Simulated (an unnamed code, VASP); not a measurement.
**AgF: VASP beside the unnamed code**

Wanted: the spread between two codes on one cell, functional and k mesh. The cell is generated by rule, not measured, and may not be a known phase. The cell is taken from a series of runs on this material, whose earlier steps may have relaxed or scaled it; both programs get it as it stands.

Program: the unnamed code. Level of theory: plane waves, with VASP 6.6.1 beside it; relaxation of cell and atoms at LDA. Results are calculated unless marked as measured.

The structure was built from a prototype and need not be the compound's stable phase.

## 1. Set-up

The structure is orthorhombic, space group Pnma (No. 62). The conventional cell has a = 5.404 Å, b = 2.856 Å, c = 6.783 Å, α = 90.00°, β = 90.00°, γ = 90.00°. Ag has 5 F at 2.21 to 2.45 Å nearest. Nearest to F lie 5 Ag at 2.21 to 2.45 Å. Farther neighbours and most contacts between anions are not listed.

## 2. The unnamed code: relaxation of cell and atoms, LDA

The unnamed code runs on its default PAW (the set named soft_2) files.

The relaxed volume is the usual yardstick between codes: its relative difference is about their pressure difference at one cell divided by the bulk modulus.

The input, input.yaml:

```yaml
crystal:
  lattice:
    - [5.4035790664, 0.0, 0.0]
    - [0.0, 2.8557316769, 0.0]
    - [0.0, 0.0, 6.7825138888]
  atoms:
    - { symbol: Ag, position: [0.7049162507, 0.25, 0.4313562972] }
    - { symbol: Ag, position: [0.7950837493, 0.75, 0.9313562972] }
    - { symbol: Ag, position: [0.2950837493, 0.75, 0.5686437028] }
    - { symbol: Ag, position: [0.2049162507, 0.25, 0.0686437028] }
    - { symbol: F, position: [0.958396948, 0.25, 0.6872612187] }
    - { symbol: F, position: [0.541603052, 0.75, 0.1872612187] }
    - { symbol: F, position: [0.041603052, 0.75, 0.3127387813] }
    - { symbol: F, position: [0.458396948, 0.25, 0.8127387813] }
kpoints:
  mp_grid: { grid: [6, 12, 6] }
hamiltonian:
  xc: lda
scf:
  occupations: { method: methfessel_paxton, width: 0.15 }
output:
  forces: true
  stress: true
  eigenvalues: true
relax:
  adjacent_minimum: "off"
  f_tol: 0.001
  max_steps: 60
  cell: { stress_tol: 0.01 }
```

On the command line:

```bash
> dft run input.yaml --threads 4 --pin off --max-ram 7168MiB --backend cpu --events-out ev --progress --plain --runs-dir out
```

Numbers of over 12 decimals in the logs are rounded to 6 here.

Output:

```text
Engine: dft, aarch64-unknown-linux-gnu
Pseudopotentials: kind: paw
Pseudopotential: Ag, paw, valence charge 19, recommended cutoff 420 eV (normal), Ag.paw
Pseudopotential: F, paw, valence charge 7, recommended cutoff 420 eV (normal), F.paw
Functional definition: SPW92
  exchange = slater_x
  correlation = pw_c
Crystal: 8 atoms, lattice volume = 104.662 Å³
Basis set: ecut = 420 eV, 2045 PW (Γ)
Bands: 63, of which v1, the nominal top of the filled ones, is band 52 counted from 1 (51 counted from 0)
Symmetry: 8 space group operations
Space group: Pnma (ITA 62), of the structure as read, at distance tolerance 4.7e-5 Å
k-points: 112 of 432
Non-local potential: Ag, projectors of the file, l = 0: 3, l = 1: 2, l = 2: 2, l = 3: 1
Non-local potential: F, projectors of the file, l = 0: 2, l = 1: 2, l = 2: 1
PAW form: soft (Blöchl's): semilocal exchange-correlation on the pseudo side does not see the compensation charge
PAW frozen core: Ag, regenerated for the run's functional, and the local potential with it (the file was generated under x = pbe(κ = 0.804, μ = 0.219515), c = pbe(β = 0.066725))
PAW frozen core: F, regenerated for the run's functional, and the local potential with it (the file was generated under x = pbe(κ = 0.804, μ = 0.219515), c = pbe(β = 0.066725))
PAW one-centre angular grid: Ag, 590 points (default); XC on 64 Gauss nodes
PAW one-centre angular grid: F, 110 points (default); XC on 64 Gauss nodes
Initial density: superposition of atomic densities (neutral atoms: chi_scale 0, normalization atom), corrected by the library's trained network
Initial wavefunctions: pseudopotential atomic-orbital guess
Functional: x = slater, c = lda
SCF iter   1: F=—  HF=-33003.356610 eV  |F-HF|=—  |Δ(HF+E_count)|=         —  Δρ=2.39e-2  dr2=4.25e-1  ethr=1.77e-3  ⟨swp⟩=5.2  Hψ=22488  notcnv=0  defer=101
preconditioner: auto → LDOS  [metal: Δε(μ)=0.044 eV  Ē_g=12.953 eV  σ=0.150 eV  W_gap=0.24  n_scr=38 (ndim 8)  ℏωp=30.8 eV  f_vac=0.023  D(μ)=1.64/eV (n_scr^D=8)  β→1.0]
SCF iter   2: F=—  HF=-33003.471878 eV  |F-HF|=—  |Δ(HF+E_count)|=   1.15e-1  S|Δr|=    0.00e0  Δρ=3.32e-2  dr2=7.41e-1  ethr=4.08e-4  ⟨swp⟩=2.2  Hψ=14085  notcnv=0  defer=581
SCF iter   3: F=—  HF=-33003.251164 eV  |F-HF|=—  |Δ(HF+E_count)|=   2.21e-1  S|Δr|=    0.00e0  Δρ=9.18e-3  dr2=5.27e-2  ethr=4.08e-4  ⟨swp⟩=2.1  Hψ=10998  notcnv=0  defer=581
SCF iter   4: F=—  HF=-33003.233968 eV  |F-HF|=—  |Δ(HF+E_count)|=   1.72e-2  S|Δr|=    0.00e0  Δρ=8.86e-4  dr2=1.10e-3  ethr=5.07e-5  ⟨swp⟩=2.0  Hψ=10504  notcnv=0  defer=581
SCF iter   5: F=—  HF=-33003.233627 eV  |F-HF|=—  |Δ(HF+E_count)|=   3.40e-4  S|Δr|=    0.00e0  Δρ=1.71e-4  dr2=2.89e-5  ethr=1.06e-6  ⟨swp⟩=2.1  Hψ=10059  notcnv=0  defer=581
SCF iter   6: F=—  HF=-33003.233626 eV  |F-HF|=—  |Δ(HF+E_count)|=   9.64e-7  S|Δr|=    0.00e0  Δρ=4.98e-5  dr2=1.02e-6  ethr=2.78e-8  ⟨swp⟩=2.1  Hψ=9906  notcnv=0  defer=572
SCF iter   7: F=-33003.233626 eV  HF=-33003.233626 eV  |F-HF|=3.31e-8  |Δ(HF+E_count)|=   2.90e-7  S|Δr|=    0.00e0  Δρ=7.87e-6  dr2=4.72e-8  ethr=9.62e-11  ⟨swp⟩=9.0  Hψ=30958  notcnv=0
SCF 1 converged in 7 iterations: F = -33003.233626 eV  dr2 = 4.72e-8
  greatest PAW one-centre occupation: 1.002 electrons in one spin orbital (limit 2), on the Ag atom at site 3 (counted from 0), in its partial waves of l = 0
relax step   1: F+E_penalty+E_count = -33003.23362585 eV  Δ(F+E_penalty+E_count) = +0.000e0 eV  max|allowed force component| = 3.866e-4 eV/Å  Δτ_max = 0.0000 Å  P = +0.002 GPa  Ω = 104.662 Å³  (7 SCF iters, dr2 threshold 1.00e-7 eV, accepted)
[...]
relax step   8: F+E_penalty+E_count = -33003.23383572 eV  Δ(F+E_penalty+E_count) = -4.958e-5 eV  max|allowed force component| = 4.809e-4 eV/Å  Δτ_max = 0.0014 Å  P = +0.000 GPa  Ω = 104.623 Å³  energy of the carried Pulay correction = +4.645e-5 eV  (6 SCF iters, dr2 threshold 3.18e-10 eV, accepted)
[...]
relax step   9: F+E_penalty+E_count = -33003.23381187 eV  Δ(F+E_penalty+E_count) = +2.385e-5 eV  max|allowed force component| = 4.698e-4 eV/Å  Δτ_max = 0.0000 Å  P = -0.000 GPa  Ω = 104.623 Å³  stress off target by 4.92e-3 GPa  SCF on the basis re-selected at this cell (its energy is not comparable with the rows above)  (5 SCF iters)
basis re-selected at this cell: Δ(F+E_penalty+E_count) = +2.385e-5 eV, ΔP = -0.000 GPa vs the last step (what re-selecting the basis moved, of the pressure what is left beyond the Pulay correction that the steps carried, after the strain that the cell walked since its last selection, with what the two solves' SCF thresholds leave and, on support functions, any second-order correction that the steps lacked; it is no m [...]
SCF converged after 5 iterations
Stability not checked: this state was not tested for a lower state beside it, because cold or Methfessel-Paxton smearing, or corrected tetrahedra, fill the levels in a way that the test cannot read (fill_not_monotonic; see scf.lower_state_search)
Free energy (F): -33003.233812 eV
Harris-Foulkes:  -33003.233812 eV  (|F-HF|=0.00e0)
Internal energy: -33003.246667 eV  (E = F + TS)
E sigma→0 (E₀):  -33003.237026 eV
Entropy (-TS):   0.012855 eV (1.607 meV/atom)
Fermi energy:    10.850804 eV
--- Per-component energies (eV) ---
  E_band       = -1205.636616
  E_kinetic    = 2930.798706
  E_local      = -11565.139117  (includes V_loc(G=0)·N_el)
  E_nonlocal   = 663.546609
  E_hartree    = 5016.117414
  E_xc         = -1039.634534
  E_vxc        = -1333.068549  (∫ρ·V_xc dr)
  E_paw        = -15840.029239  (= ΣΔE_a)
  E_vpaw       = -1934.017987  (= ΣTr[D̂ρ^β])
  E_aug_tail   = 0.009003  (compensation charges beyond the density's cutoff)
  E_ewald      = -13172.267745
  E_core_change = 3.352237  (= ΣΔE_core)
  E_smearing   = 0.012855  (= −TS)
  E_closure    = 0.000000  (closes the sum)
  Σ components = -33003.233812   (vs F -33003.233812, Δ=0.00e0)
--- Forces (eV/Å), atoms counted from 1 ---
  atom   1  Ag     0.00046976     0.00000000    -0.00037402
  atom   2  Ag    -0.00046976    -0.00000000    -0.00037402
  atom   3  Ag    -0.00046976    -0.00000000     0.00037402
  atom   4  Ag     0.00046976     0.00000000     0.00037402
  atom   5  F      0.00017927    -0.00000000     0.00018757
  atom   6  F     -0.00017927     0.00000000     0.00018757
  atom   7  F     -0.00017927     0.00000000    -0.00018757
  atom   8  F      0.00017927    -0.00000000    -0.00018757
  max |Σ_I F_I| component: 7.59e-18 eV/Å
--- Stress (GPa, compression-positive) ---
        0.003102       0.000000       0.000000
        0.000000       0.000745       0.000000
        0.000000       0.000000      -0.004923
  P = ⅓ Tr σ = -0.0004 GPa (-0.004 kbar)
--- Band table (eV; the first three rows and the last of 112) ---
  k-point 0: bands = [... 48 lower, 10.1438, 10.3989, 10.4038, 10.4150, 10.7819, 13.5147, 15.8168, 17.3743, ... 7 higher]
  k-point 1: bands = [... 48 lower, 10.1661, 10.3348, 10.3550, 10.4061, 10.9450, 13.3216, 15.8699, 17.3500, ... 7 higher]
  k-point 2: bands = [... 48 lower, 10.2032, 10.2044, 10.2234, 10.3640, 11.4034, 12.7730, 16.2054, 17.2173, ... 7 higher]
  k-point 111: bands = [... 48 lower, 10.4797, 10.4797, 10.4797, 10.4797, 16.4554, 16.4554, 16.4554, 16.4554, ... 7 higher]
--- Relaxed structure (7 steps of the walk, 7 accepted, 2 SCFs on fresh bases) ---
  F+E_penalty+E_count = -33003.23381187 eV   max|allowed force component| = 4.698e-4 eV/Å   (the final SCF, on the basis selected at the relaxed cell)
  cell:  # Å, volume = 104.6229 Å³
    - [5.411091, 0.0, 0.0]
    - [0.0, 2.856022, 0.0]
    - [0.0, 0.0, 6.769870]
  atoms:
    - { symbol: Ag, position: [0.705015, 0.250000, 0.431916] }
    - { symbol: Ag, position: [0.794985, 0.750000, 0.931916] }
    - { symbol: Ag, position: [0.294985, 0.750000, 0.568084] }
    - { symbol: Ag, position: [0.205015, 0.250000, 0.068084] }
    - { symbol: F, position: [0.959290, 0.250000, 0.687724] }
    - { symbol: F, position: [0.540710, 0.750000, 0.187724] }
    - { symbol: F, position: [0.040710, 0.750000, 0.312276] }
    - { symbol: F, position: [0.459290, 0.250000, 0.812276] }
```

Elapsed: 2.7 min, on 4 threads of Arm Neoverse N1, shared host.

In the SCF lines HF is the Harris–Foulkes energy and dr2 the Hartree energy of the density residual, in eV; the loop may stop once dr2 is under the threshold and the program's other checks hold. Hψ counts applications of the Hamiltonian.

[end of part 1 of 2]

[Lines on the potential files, build, host, timing and source positions are cut from VASP's logs without a mark.]

[Logs are printed without paths, hosts, clocks, repeated set-up lines and the standing remarks that a program may print on its own settings, such as how far it seeks lower states.]

[Hosts, paths, dates, database ids (printed as entryN), source tags and the programs' standing remarks are cut or masked in the printed files.]
